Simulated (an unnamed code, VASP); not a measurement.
Given: the input of a run of VASP 6.6.1 on RuCl2.

Contents of INCAR:

```
SYSTEM = RuCl2
ALGO = Normal ; EDIFF = 1E-7
ENCUT = 520 ; GGA = PE
ISIF = 2 ; ISMEAR = 0
ISPIN = 2 ; LASPH = .True.
LCHARG = .False. ; LMAXMIX = 4
LORBIT = 11 ; LREAL = .False.
LWAVE = .False. ; MAGMOM = 1 0 0
NBANDS = 25 ; NELM = 100
NUPDOWN = 4 ; PREC = Accurate
SIGMA = 0.05
```

The input KPOINTS:

```
k-points
0
Gamma
  6 6 4
  0 0 0
```

File POSCAR:

```
RuCl2
1.0
    3.5496909800      0.0000000000      0.0000000000
   -1.7748454900      3.0741225600      0.0000000000
    0.0000000000      0.0000000000      5.7263882700
Ru Cl
1 2
Direct
    0.0000000000      0.0000000000      0.0000000000
    0.3333333333      0.6666666667      0.2520000000
    0.6666666667      0.3333333333      0.7480000000
```

Potentials or basis: VASP PAW PBE potentials, release 64 (Ru_pv, Cl).

Command:

```sh
$ cat potpaw_PBE.64/Ru_pv/POTCAR potpaw_PBE.64/Cl/POTCAR > POTCAR
$ mpirun -np 1 vasp_std > vasp.out
```

Problem. Set up the same calculation for the unnamed code. Potentials there: unnamed-code PAW.

Solution. As run (the cutoff follows the program's own potentials):

File input.yaml:

```yaml
crystal:
  lattice:
    - [3.54969098, 0.0, 0.0]
    - [-1.77484549, 3.07412256, 0.0]
    - [0.0, 0.0, 5.72638827]
  atoms:
    - { symbol: Ru, position: [0.0, 0.0, 0.0], spin: 4.0 }
    - { symbol: Cl, position: [0.3333333333, 0.6666666667, 0.252] }
    - { symbol: Cl, position: [0.6666666667, 0.3333333333, 0.748] }
hamiltonian:
  xc: pbe
  pseudopotentials: { kind: paw }
magnetization:
  spin_polarized: true
  initial_magnetization: 4.0
  spin_locking: { lock_magnetization: hard }
kpoints:
  mp_grid: { grid: [6, 6, 4] }
scf:
  occupations: { method: gaussian, width: 0.05 }
output:
  forces: true
  stress: true
  eigenvalues: true
```

Potentials or basis: unnamed-code PAW.

The run is started by

```sh
$ dft run input.yaml --threads 2 --pin off --max-ram 5632MiB --backend cpu --events-out ev --progress --plain --runs-dir out
```

Both were run:

|  | VASP | unnamed code | unnamed code less VASP |
| --- | --- | --- | --- |
| gap on the k mesh at the Fermi level (eV) | none | none | - |
| pressure (GPa) | 8.7 | 8.8 | +0.09 |
| largest component of the traceless stress (GPa) | 1.51 | 1.48 | -0.027 |
| rms of the force components (eV/Å) | 0.439 | 0.438 | -0.0015 |
| net moment per atom (μB) | 1.33 | 1.33 | 0.000 |
| size of the moment on the site where the two differ most (μB) | 3.12 | 2.89 | -0.236 |

Site moments also hang on the region over which each program counts them. Atom by atom the forces differ by 0.002 eV/Å (rms over components). A gap of «none» marks a metal or a gap that the smearing closes. The two sets of potentials don't hold the same shells in valence.

Caveats: the total moment is fixed, so each spin has its own Fermi level; the moment is held away from its start (VASP); the thresholds are loose for stress (unnamed code).

Time and hardware:

|  | VASP | unnamed code |
| --- | --- | --- |
| wall time | not given | 2.1 s |
| run on | 1 core | 2 threads |
| processor | Intel Xeon 6975P-C (Granite Rapids) | Arm Neoverse V2 |
| launch command | `mpirun -np 1 vasp_std > vasp.out` | `dft run input.yaml --threads 2 --pin off --max-ram 5632MiB --backend cpu --events-out ev --progress --plain --runs-dir out` |

Each time is that of a single run on a shared host, so it is rough. A time includes anything else that the run computed. The unnamed code was a development build. These times show the scale of the cost.
